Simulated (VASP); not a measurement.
A run of VASP 6.6.1 is set up as follows.

Contents of INCAR:

```
SYSTEM = Mo2SeS3
ALGO     = Fast           ! electronic algorithm
DIPOL    = 0.5 0.5 0.499
EDIFF    = 1E-6           ! SCF threshold, eV
EDIFFG   = -0.006         ! ionic threshold
ENCUT    = 520            ! plane-wave cutoff, eV
GGA      = PS             ! functional
IBRION   = 2              ! ionic algorithm
IDIPOL   = 3            
ISIF     = 2              ! what is computed and relaxed
ISMEAR   = 0              ! smearing method
IVDW     = 12             ! dispersion correction
LASPH    = .True.         ! aspherical terms in the spheres
LCHARG   = .False.        ! write CHGCAR
LDIPOL   = .True.       
LREAL    = .False.        ! projectors in reciprocal space
LWAVE    = .False.        ! write WAVECAR
NELM     = 100            ! most SCF steps
NSW      = 90             ! ionic steps
PREC     = Accurate       ! precision mode
SIGMA    = 0.04           ! smearing width, eV
```

File KPOINTS:

```
k-points
0
Gamma
  12 12 1
  0 0 0
```

The input POSCAR:

```
Mo2SeS3
1.0
    3.1461890354      0.0000000000      0.0000000000
   -1.5730945177      2.7246796000      0.0000000000
    0.0000000000      0.0000000000     24.5200000000
S Mo Se
3 2 1
Selective dynamics
Direct
    0.6666670000      0.3333330000      0.3058727569  F F T
    0.6666670000      0.3333330000      0.4331158238  T T T
    0.3333330000      0.6666670000      0.5636215334  F F T
    0.3333330000      0.6666670000      0.3694942904  T T T
    0.0000000000      0.0000000000      0.6260195759  T T T
    0.3333330000      0.6666670000      0.6941272431  T T T
```

Potentials or basis: VASP PAW PBE potentials, release 64 (S, Mo_sv, Se).

Launch:

```console
$ cat potpaw_PBE.64/S/POTCAR potpaw_PBE.64/Mo_sv/POTCAR potpaw_PBE.64/Se/POTCAR > POTCAR
$ mpirun -np 1 vasp_std > vasp.out
```

Q: Predict the dispersion energy per atom.

A: -0.335 eV.

Q: What does it give for the band gap on the k mesh?

A: 0.81 eV, indirect (least direct gap 1.66 eV).

Q: Estimate the energy gained by relaxing.

A: 14.8 meV/atom.

Step by step:
```tsv
step	energy change (eV)	largest force (eV/Å)	pressure (GPa)
1	0.0000	0.8383	0.27
2	-0.0181	0.6277	-0.43
3	-0.0215	0.4527	-0.24
4	-0.0264	0.1749	-0.61
5	-0.0268	0.0831	-0.54
6	-0.0279	0.0857	-0.54
7	-0.0312	0.0972	-0.54
8	-0.0377	0.1222	-0.55
9	-0.0499	0.1718	-0.55
10	-0.0704	0.2707	-0.54
11	-0.0795	0.4577	-0.40
12	-0.0829	0.3810	-0.48
13	-0.0847	0.3136	-0.43
14	-0.0870	0.1826	-0.33
15	-0.0868	0.3087	-0.13
16	-0.0877	0.1774	-0.24
17	-0.0883	0.1208	-0.18
18	-0.0888	0.0177	-0.06
19	-0.0888	0.0110	-0.04
20	-0.0888	0.0158	-0.05
21	-0.0888	0.0027	-0.05
```

Caveat: the PAW data sets were made with another functional, which shifts forces and pressure a little. PBEsol gaps usually lie below the measured ones, often by a third to a half.

Run time: the PBEsol+D3(BJ) relaxation behind this (6 atoms in its input) took 15 min of wall time on one MPI rank of Intel Xeon 6975P-C (Granite Rapids). The host was shared with other jobs, which can slow a run.
